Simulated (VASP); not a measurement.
OSZICAR of a VASP run on TiN (rock salt):

OSZICAR:
```
       N       E                     dE             d eps       ncg     rms          rms(c)
DAV:   1     0.138852456184E+03    0.13885E+03   -0.91424E+03  3960   0.173E+03
DAV:   2    -0.228298421465E+02   -0.16168E+03   -0.15500E+03  4148   0.436E+02
DAV:   3    -0.351686887883E+02   -0.12339E+02   -0.12120E+02  4836   0.121E+02
DAV:   4    -0.358672213807E+02   -0.69853E+00   -0.69478E+00  5660   0.261E+01
DAV:   5    -0.358840274145E+02   -0.16806E-01   -0.16806E-01  4992   0.382E+00    0.193E+01
DAV:   6    -0.254000655732E+02    0.10484E+02   -0.26955E+01  5284   0.861E+01    0.452E+00
DAV:   7    -0.260463881014E+02   -0.64632E+00   -0.23673E+00  4684   0.212E+01    0.433E+00
DAV:   8    -0.259956378305E+02    0.50750E-01   -0.23884E-01  4476   0.633E+00    0.216E+00
DAV:   9    -0.259952632766E+02    0.37455E-03   -0.11044E-01  4784   0.358E+00    0.711E-01
DAV:  10    -0.260015368524E+02   -0.62736E-02   -0.62948E-02  4020   0.288E+00    0.311E-01
DAV:  11    -0.260141995294E+02   -0.12663E-01   -0.20727E-02  4100   0.176E+00    0.150E-01
DAV:  12    -0.260154274465E+02   -0.12279E-02   -0.76773E-03  6036   0.748E-01    0.122E-01
DAV:  13    -0.260152015909E+02    0.22586E-03   -0.20543E-04  4360   0.160E-01    0.906E-02
DAV:  14    -0.260151715524E+02    0.30039E-04   -0.26147E-04  4320   0.180E-01    0.333E-02
DAV:  15    -0.260151410686E+02    0.30484E-04   -0.29316E-05  4852   0.605E-02    0.109E-02
DAV:  16    -0.260151463595E+02   -0.52909E-05   -0.10059E-05  5780   0.260E-02    0.422E-03
DAV:  17    -0.260151395676E+02    0.67919E-05   -0.91682E-07  4076   0.140E-02    0.252E-03
DAV:  18    -0.260151405408E+02   -0.97320E-06   -0.82416E-07  4248   0.107E-02    0.116E-03
DAV:  19    -0.260151382732E+02    0.22676E-05   -0.18066E-07  2032   0.479E-03    0.617E-04
DAV:  20    -0.260151383817E+02   -0.10850E-06   -0.26946E-08  2012   0.187E-03    0.409E-04
DAV:  21    -0.260151389052E+02   -0.52352E-06   -0.43427E-09  1988   0.902E-04    0.340E-04
DAV:  22    -0.260151388376E+02    0.67624E-07   -0.26744E-09  2004   0.619E-04
   1 F= -.26015139E+02 E0= -.26015139E+02  d E =0.000000E+00
       N       E                     dE             ncg
```

**Question.** Which electronic solver shows in the log?

**Answer.** It is blocked Davidson (ALGO = Normal, or the opening steps of other solvers). The INCAR had ALGO = Normal.

**Question.** Can the final energy be trusted as converged?

**Answer.** The calculation finished and met its thresholds. It stopped with EDIFF = 1E-7, NELM = 100 (r2SCAN meta-GGA, plane waves, VASP's PBE PAW potentials (set 64)).

The compound is TiN in the rock salt structure. The cell was not relaxed at this level. The electron count is odd and the run is not spin-polarised, which forces a metal.
